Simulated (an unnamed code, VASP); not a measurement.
# Cross-check of Zn2W (Zn-W-Zn stack, (100) layers) between VASP and the unnamed code

Wanted: the spread between two codes on one cell, functional and k mesh. The cell is taken from a series of runs on this material, whose earlier steps may have relaxed, scaled, displaced or heated it; both programs get it as it stands.

Method: plane waves, with VASP 6.6.1 beside it; PBE, in the unnamed code.

## 1. Starting point

The cell holds 3 atoms: 2 Zn and 1 W. Its edges and angles: a = 2.815 Å, b = 2.815 Å, c = 14.981 Å, α = 90.0°, β = 90.0°, γ = 90.0°. It derives from Zn2W. Vacuum lies along c.

## 2. The unnamed code: single point, PBE

The unnamed code runs on its default PAW (the set named soft_2) files.

A single point takes one fixed geometry, so differences don't come from the geometry; what else differs is listed under the comparison.

Input file input.yaml:

```yaml
crystal:
  lattice:
    - [2.81524, 0.0, 0.0]
    - [0.0, 2.81524, 0.0]
    - [0.0, 0.0, 14.98135]
  atoms:
    - { symbol: Zn, position: [0.0, 0.0, 0.36712311] }
    - { symbol: W, position: [0.5, 0.5, 0.5] }
    - { symbol: Zn, position: [0.0, 0.0, 0.63287689] }
  periodic: [true, true, false]
kpoints:
  mp_grid: { grid: [6, 6, 1] }
hamiltonian:
  xc: pbe
scf:
  occupations: { method: gaussian, width: 0.1 }
output:
  forces: true
  stress: true
  eigenvalues: true
```

Launch:

```bash
$ dft run input.yaml --threads 4 --pin off --max-ram 16384MiB --backend cpu --events-out ev --progress --plain --runs-dir out
```

Numbers of over 12 decimals in the logs are rounded to 6 here.

Output:

```text
Warning: crystal.periodic: the lattice vector that does not repeat stood 0.000° off the slab's normal, 14.981 Å along it as the deck builds it. The run solves the slab on a vector along the normal, 31.763 Å long, with every atom where it was (on the deck's vector they left 11.00 Å outside them, and the widest stretch free of ions among them is 1.99 Å). A fractional position that the run reports is one of the run's ce [...]
crystal.periodic: the lattice vector that does not repeat stood 0.000° off the slab's normal, 14.981 Å along it as the deck builds it. The run solves the slab on a vector along the normal, 31.763 Å long, with every atom where it was (on the deck's vector they left 11.00 Å outside them, and the widest stretch free of ions among them is 1.99 Å). A fractional position that the run reports is one of the run's cell, which [...]
Engine: dft, aarch64-unknown-linux-gnu
Pseudopotentials: kind: paw
Pseudopotential: Zn, paw, valence charge 12, recommended cutoff 420 eV (normal), Zn.paw
Pseudopotential: W, paw, valence charge 14, recommended cutoff 420 eV (normal), W.paw
Functional definition: PBE
  parameter kappa = 0.804
  parameter beta = 0.066725
  exchange = pbe_x(kappa = kappa, mu = beta*pi^2/3)
  correlation = pbe_c(beta = beta)
Crystal: 3 atoms, lattice volume = 251.738 Å³
Basis set: ecut = 420 eV, 4975 PW (Γ), exchange–correlation on 40×40×432 points (8 copies of the dense FFT grid, shifted against one another)
Bands: 23, of which v1, the nominal top of the filled ones, is band 19 counted from 1 (18 counted from 0)
Symmetry: 16 space group operations
Space group: P4/mmm (ITA 123), of the structure as read, at distance tolerance 6.3e-5 Å
k-points: 10 of 36
Non-local potential: Zn, projectors of the file, l = 0: 2, l = 1: 2, l = 2: 3, l = 3: 1
Non-local potential: W, projectors of the file, l = 0: 3, l = 1: 2, l = 2: 2, l = 3: 1
PAW form: soft (Blöchl's): semilocal exchange-correlation on the pseudo side does not see the compensation charge
PAW one-centre angular grid: Zn, 590 points (default); XC on 64 Gauss nodes
PAW one-centre angular grid: W, 590 points (default); XC on 64 Gauss nodes
Initial density: superposition of atomic densities (neutral atoms: chi_scale 0, normalization atom), corrected by the library's trained network
Initial wavefunctions: pseudopotential atomic-orbital guess
Functional: x = pbe(κ = 0.804, μ = 0.219515), c = pbe(β = 0.066725)
SCF iter   1: F=—  HF=-17021.083856 eV  |F-HF|=—  |Δ(HF+E_count)|=         —  Δρ=2.95e-3  dr2=1.11e-1  ethr=1.77e-3  ⟨swp⟩=15.6  Hψ=1988  notcnv=0
preconditioner: auto → LDOS  [insulator: Δε(μ)=0.156 eV  Ē_g=7.668 eV  σ=0.100 eV  W_gap=0.71  n_scr=20 (ndim 8)  ℏωp=12.8 eV  f_vac=0.744  D(μ)=1.48/eV (n_scr^D=10)  ε∞_Penn≈3.8  β→1.0]
SCF iter   2: F=—  HF=-17021.078643 eV  |F-HF|=—  |Δ(HF+E_count)|=   5.21e-3  Δρ=2.19e-3  dr2=5.21e-2  ethr=2.92e-4  ⟨swp⟩=2.7  Hψ=463  notcnv=0  defer=1
SCF iter   3: F=—  HF=-17021.074806 eV  |F-HF|=—  |Δ(HF+E_count)|=   3.84e-3  Δρ=2.93e-4  dr2=5.10e-4  ethr=1.37e-4  ⟨swp⟩=2.4  Hψ=302  notcnv=0  defer=1
SCF iter   4: F=—  HF=-17021.075117 eV  |F-HF|=—  |Δ(HF+E_count)|=   3.11e-4  Δρ=2.12e-4  dr2=1.90e-4  ethr=1.34e-6  ⟨swp⟩=3.5  Hψ=590  notcnv=0  defer=1
SCF iter   5: F=—  HF=-17021.075106 eV  |F-HF|=—  |Δ(HF+E_count)|=   1.19e-5  Δρ=1.24e-4  dr2=2.69e-5  ethr=4.99e-7  ⟨swp⟩=2.7  Hψ=432  notcnv=0  defer=1
SCF iter   6: F=—  HF=-17021.075083 eV  |F-HF|=—  |Δ(HF+E_count)|=   2.23e-5  Δρ=9.70e-5  dr2=1.78e-5  ethr=7.09e-8  ⟨swp⟩=3.3  Hψ=540  notcnv=0  defer=1
SCF iter   7: F=—  HF=-17021.075080 eV  |F-HF|=—  |Δ(HF+E_count)|=   3.23e-6  Δρ=4.87e-5  dr2=4.25e-6  ethr=4.69e-8  ⟨swp⟩=2.9  Hψ=409  notcnv=0  defer=1
SCF iter   8: F=—  HF=-17021.075079 eV  |F-HF|=—  |Δ(HF+E_count)|=   1.14e-6  Δρ=1.70e-5  dr2=5.23e-7  ethr=1.12e-8  ⟨swp⟩=3.2  Hψ=474  notcnv=0  defer=1
SCF iter   9: F=-17021.075079 eV  HF=-17021.075079 eV  |F-HF|=6.10e-9  |Δ(HF+E_count)|=   8.28e-8  Δρ=1.11e-6  dr2=2.13e-9  ethr=2.63e-10  ⟨swp⟩=11.3  Hψ=1606  notcnv=0
SCF 1 converged in 9 iterations: F = -17021.075079 eV  dr2 = 2.13e-9
  greatest PAW one-centre occupation: 1.000 electrons in one spin orbital (limit 2), on the W atom at site 1 (counted from 0), in its partial waves of l = 0
SCF converged after 9 iterations
Free energy (F): -17021.075079 eV
Harris-Foulkes:  -17021.075079 eV  (|F-HF|=6.10e-9)
Internal energy: -17021.064277 eV  (E = F + TS)
E sigma→0 (E₀):  -17021.069678 eV
Entropy (-TS):   -0.010802 eV (-3.601 meV/atom)
Fermi energy:    -4.168767 eV
--- Per-component energies (eV) ---
  E_band       = -721.083795
  E_kinetic    = 705.905151
  E_local      = -103734.489676  (includes V_loc(G=0)·N_el)
  E_nonlocal   = 1224.353230
  E_hartree    = 51166.440668
  E_xc         = -538.085044
  E_vxc        = -338.306996  (∫ρ·V_xc dr)
  E_paw        = -12213.793677  (= ΣΔE_a)
  E_vpaw       = -911.431665  (= ΣTr[D̂ρ^β])
  E_aug_tail   = -0.000768  (compensation charges beyond the density's cutoff)
  E_ewald      = 46368.605839
  E_smearing   = -0.010802  (= −TS)
  E_closure    = -0.000000  (closes the sum)
  Σ components = -17021.075079   (vs F -17021.075079, Δ=0.00e0)
--- Forces (eV/Å), atoms counted from 1 ---
  atom   1  Zn     0.00000000     0.00000000     0.21075679
  atom   2  W      0.00000000     0.00000000     0.00000000
  atom   3  Zn     0.00000000     0.00000000    -0.21075679
  max |Σ_I F_I| component: 2.78e-17 eV/Å
--- 2D stress c σ (N/m, compression-positive) ---
       -9.900020       0.000000       0.000000
        0.000000      -9.900020       0.000000
        0.000000       0.000000       0.000000
  P = ½ c Tr σ = -9.9000 N/m
--- Band table (eV; the first three rows and the last of 10) ---
  k-point 0: bands = [... 15 lower, -10.6277, -8.4600, -7.7523, -4.7040, -4.1773, -2.9639, -2.9639, -1.0157]
  k-point 1: bands = [... 15 lower, -10.4335, -8.0140, -7.1292, -4.9767, -4.3171, -2.8030, -2.3679, -1.9250]
  k-point 2: bands = [... 15 lower, -9.6091, -7.3204, -5.8192, -5.7776, -3.6590, -3.2802, -2.4684, -2.0070]
  k-point 9: bands = [... 15 lower, -6.8044, -6.8044, -3.9537, -3.0783, -3.0783, -1.7327, -0.1145, 0.6251]
```

It took 2 s on 4 threads of Arm Neoverse V1, shared host; peak memory 0.56 GiB.

The column dr2 measures how far the density is from self-consistency, as an energy; F and HF (Harris–Foulkes) agree once it is small.

## 3. VASP: single point, PBE

The same cell, functional, mesh and smearing now go to VASP, with its own data sets.

Lines of VASP's logs that name or quote its potential files are left out.

Input file INCAR:

```
SYSTEM = Zn2W
PREC = Accurate
ENCUT = 520
EDIFF = 1E-06
NELM = 120
ISMEAR = 0
SIGMA = 0.1
LREAL = .FALSE.
ALGO = Normal
GGA = PE
NBANDS = 21
LASPH = .TRUE.
LORBIT = 11
LWAVE = .FALSE.
LCHARG = .FALSE.
ISIF = 2
LDIPOL = .TRUE.
IDIPOL = 3
DIPOL = 0.5 0.5 0.5
LVHAR = .TRUE.
GGA_COMPAT = .FALSE.
NELMDL = -8
```

Input file POSCAR:

```
Zn2W
1.0
    2.8152400000      0.0000000000      0.0000000000
    0.0000000000      2.8152400000      0.0000000000
    0.0000000000      0.0000000000     14.9813500000
Zn W
2 1
Direct
    0.0000000000      0.0000000000      0.3671231100
    0.0000000000      0.0000000000      0.6328768900
    0.5000000000      0.5000000000      0.5000000000
```

Input file KPOINTS:

```
Automatic mesh
0
Gamma
6 6 1
0 0 0
```

The projector-augmented-wave data sets are Zn and W (PBE family, release 64).

Launch:

```bash
$ mpirun -np 1 vasp_std
```

Output:

```text
[banner, memory and clock lines left out]
running    1 mpi-ranks, on    1 nodes
 distrk:  each k-point on    1 cores,    1 groups
 distr:  one band on    1 cores,    1 groups

 POSCAR found type information on POSCAR ZnW
 POSCAR found :  2 types and       3 ions
 LDA part: xc-table for (Slater+PW92), standard interpolation
 POSCAR, INCAR and KPOINTS ok, starting setup
 FFT: planning ... GRIDC
 FFT: planning ... GRID_SOFT
 FFT: planning ... GRID
 WAVECAR not read
 entering main loop
       N       E                     dE             d eps       ncg     rms          rms(c)
DAV:   1     0.164710343614E+03    0.16471E+03   -0.13903E+04   420   0.145E+03
DAV:   2    -0.320490844723E+00   -0.16503E+03   -0.15487E+03   468   0.321E+02
DAV:   3    -0.140498929984E+02   -0.13729E+02   -0.13248E+02   493   0.982E+01
DAV:   4    -0.144390374539E+02   -0.38914E+00   -0.38551E+00   480   0.144E+01
DAV:   5    -0.144464884879E+02   -0.74510E-02   -0.74382E-02   514   0.162E+00
DAV:   6    -0.144466666488E+02   -0.17816E-03   -0.17815E-03   507   0.258E-01
DAV:   7    -0.144466706750E+02   -0.40262E-05   -0.40260E-05   532   0.355E-02
DAV:   8    -0.144466707943E+02   -0.11935E-06   -0.11942E-06   408   0.607E-03    0.155E+01
DAV:   9    -0.136004707238E+02    0.84620E+00   -0.18015E+00   544   0.279E+01    0.923E+00
DAV:  10    -0.136406437406E+02   -0.40173E-01   -0.18886E+00   547   0.137E+01    0.290E+00
DAV:  11    -0.134058897029E+02    0.23475E+00   -0.53907E-01   578   0.113E+01    0.787E-01
DAV:  12    -0.134047930720E+02    0.10966E-02   -0.69914E-02   453   0.159E+00    0.365E-01
DAV:  13    -0.134034861519E+02    0.13069E-02   -0.48085E-03   513   0.697E-01    0.107E-01
DAV:  14    -0.134033164986E+02    0.16965E-03   -0.10782E-03   480   0.371E-01    0.409E-02
DAV:  15    -0.134033151297E+02    0.13689E-05   -0.10435E-04   471   0.906E-02    0.295E-02
DAV:  16    -0.134033194996E+02   -0.43699E-05   -0.17038E-05   479   0.392E-02    0.822E-03
DAV:  17    -0.134033244891E+02   -0.49895E-05   -0.43265E-06   424   0.170E-02    0.581E-03
DAV:  18    -0.134033417636E+02   -0.17274E-04   -0.52211E-06   379   0.125E-02    0.376E-03
DAV:  19    -0.134033448688E+02   -0.31052E-05   -0.50575E-07   314   0.413E-03    0.227E-03
DAV:  20    -0.134033510930E+02   -0.62242E-05   -0.13750E-06   320   0.329E-03    0.329E-03
DAV:  21    -0.134033516014E+02   -0.50835E-06   -0.20634E-07   301   0.262E-03
   1 F= -.13403352E+02 E0= -.13398134E+02  d E =-.104361E-01
```

Parts of OUTCAR (step 3):

```text
ion  position               nearest neighbor table
   1  0.000  0.000  0.367-   3 2.82   3 2.82   3 2.82   3 2.82
   2  0.000  0.000  0.633-   3 2.82   3 2.82   3 2.82   3 2.82
   3  0.500  0.500  0.500-   1 2.82   2 2.82   1 2.82   2 2.82   1 2.82   2 2.82   1 2.82   2 2.82

  LATTYP: Found a simple tetragonal cell.
 ALAT       =     2.8152400000
 C/A-ratio  =     5.3215178812

 Subroutine GETGRP returns: Found 16 space group operations
 (whereof 16 operations were pure point group operations)

The static configuration has the point symmetry D_4h.

 Found     10 irreducible k-points:

   k-points           NKPTS =     10   k-points in BZ     NKDIM =     10   number of bands    NBANDS=     21

   dimension x,y,z NGX =    24 NGY =   24 NGZ =  112
   dimension x,y,z NGXF=    48 NGYF=   48 NGZF=  224

   ENCUT  =  520.0 eV  38.22 Ry    6.18 a.u.   5.23  5.23 27.86*2*pi/ulx,y,z

   NELECT =      30.0000    total number of electrons

 k-points in reciprocal lattice and weights: Automatic mesh
   0.00000000  0.00000000  0.00000000       0.028
   0.16666667  0.00000000  0.00000000       0.111
   0.33333333  0.00000000  0.00000000       0.111
   0.50000000  0.00000000  0.00000000       0.056
   0.16666667  0.16666667  0.00000000       0.111
   0.33333333  0.16666667  0.00000000       0.222
   0.50000000  0.16666667  0.00000000       0.111
   0.33333333  0.33333333  0.00000000       0.111
   0.50000000  0.33333333  0.00000000       0.111
   0.50000000  0.50000000  0.00000000       0.028

 dipolmoment           0.000000      0.000000     -0.000000 electrons x Angstroem

 average (electrostatic) potential at core
       1 -40.4045       2 -40.4045       3 -46.7830

 E-fermi :  -0.5426

 k-point     1 :       0.0000    0.0000    0.0000
  band No.  band energies     occupation
    ...
     12      -7.0121      2.00000
     13      -4.8344      2.00000
     14      -4.1179      2.00000
     15      -1.0903      2.00000
     16      -0.5439      1.01438
     17       0.6432      0.00000
     18       0.6432      0.00000
     19       2.5725      0.00000
     20       2.9308      0.00000
     21       4.1235      0.00000

 k-point     2 :       0.1667    0.0000    0.0000
  band No.  band energies     occupation
    ...
     12      -6.8123      2.00000
     13      -4.3862      2.00000
     14      -3.5005      2.00000
     15      -1.3511      2.00000
     16      -0.7055      1.97877
     17       0.8025      0.00000
     18       1.2604      0.00000
     19       1.6775      0.00000
     20       3.4185      0.00000
     21       4.7469      0.00000

 k-point     3 :       0.3333    0.0000    0.0000
  band No.  band energies     occupation
    ...
     11      -6.9022      2.00000
     12      -5.9762      2.00000
     13      -3.6896      2.00000
     14      -2.1921      2.00000
     15      -2.1512      2.00000
     16      -0.0469      0.00000
     17       0.3331      0.00000
     18       1.1331      0.00000
     19       1.6207      0.00000
     20       3.1373      0.00000
    ...

  Total       -5.0983431     -5.0983431     -0.9628476      0.0000000      0.0000000      0.0000000
  in kB      -68.7951528    -68.7951528    -12.9923086      0.0000000      0.0000000      0.0000000
  external PRESSURE =     -50.1942047 kB  Pullay stress =       0.0000000 kB

  energy-cutoff  :      520.00
  volume of cell :      118.74
      direct lattice vectors                 reciprocal lattice vectors
     2.815240000  0.000000000  0.000000000     0.355209503  0.000000000  0.000000000
     0.000000000  2.815240000  0.000000000     0.000000000  0.355209503  0.000000000
     0.000000000  0.000000000 14.981350000     0.000000000  0.000000000  0.066749659

 POSITION                                       TOTAL-FORCE (eV/Angst)
 -----------------------------------------------------------------------------------
      0.00000      0.00000      5.50000        -0.000000      0.000000      0.238115
      0.00000      0.00000      9.48135         0.000000      0.000000     -0.238115
      1.40762      1.40762      7.49068         0.000000     -0.000000     -0.000000
 -----------------------------------------------------------------------------------
    total drift:                                0.000000     -0.000000     -0.000000

  FREE ENERGIE OF THE ION-ELECTRON SYSTEM (eV)
  ---------------------------------------------------
  free  energy   TOTEN  =       -13.4033516014 eV

  energy  without entropy=      -13.3929154822  energy(sigma->0) =      -13.39813354

 vacuum level on the upper side and lower side of the slab         3.613         3.613

 total charge
# of ion       s       p       d       tot
------------------------------------------
    1        0.582   0.410   9.726  10.717
    2        0.582   0.410   9.726  10.717
    3        0.599   0.479   4.039   5.117
--------------------------------------------------
tot          1.762   1.298  23.491  26.552

[... 3 further parts left out ...]
```

The run ends at a pressure of -5.02 GPa, with forces up to 0.24 eV/Å.

## 4. Side by side

Known differences besides the potentials themselves: the unnamed code cuts the interaction across the vacuum, VASP repeats the sheet with a dipole correction (LDIPOL); the data sets hold 38 valence electrons in the unnamed code (on its default PAW (the set named soft_2) files) and 30 in VASP; the cutoff is 420 eV in the unnamed code and 520 eV in VASP. Total energies have different zeros and are not compared.

Forces (eV/Å; atoms numbered as in POSCAR):

```
atom       unnamed x, y, z          VASP x, y, z
 Zn1   0.000, 0.000, 0.211   0.000, 0.000, 0.238
 Zn2  0.000, 0.000, -0.211  0.000, 0.000, -0.238
  W3   0.000, 0.000, 0.000   0.000, 0.000, 0.000
```

The forces differ by 13 meV/Å r.m.s., which is 11.5 % of the r.m.s. force of 0.112 eV/Å (both taken over all components). Where the cell holds vacuum, a pressure given here is an average over it and none of the material.

## 5. Further runs

Further runs change the set-up of one program: the unnamed code's method, potentials or start, or VASP's data sets, cutoff or form of LDA. The table gives that difference for each run.

```
                                                       run  r.m.s. force difference (meV/Å)
                                                  as above                               13
VASP with the data sets Zn and W_sv and a cutoff of 400 eV                               11
```

## 6. Results

* r.m.s. force difference (single point, PBE): 13 meV/Å

**Reading.** The r.m.s. force difference is 13 meV/Å (single point, PBE), beyond the 12 meV/Å picked in this series as the mark of a large difference. The data sets hold unlike numbers of valence electrons (38 in the unnamed code and 30 in VASP), so part of the differences may come from the potentials. For single point, PBE, no further run moves any of the tabulated differences by more than a quarter of its size. How closely two codes agree says nothing of how well the functional describes the real material.

[Lines on the potential files, build, host, timing and source positions are cut from VASP's logs without a mark.]

[Logs are printed without paths, hosts, clocks, repeated set-up lines and the standing remarks that a program may print on its own settings, such as how far it seeks lower states.]

[Hosts, paths, dates, database ids (printed as entryN), source tags and the programs' standing remarks are cut or masked in the printed files.]

[VASP runs that did not converge can be left out without a line of their own.]
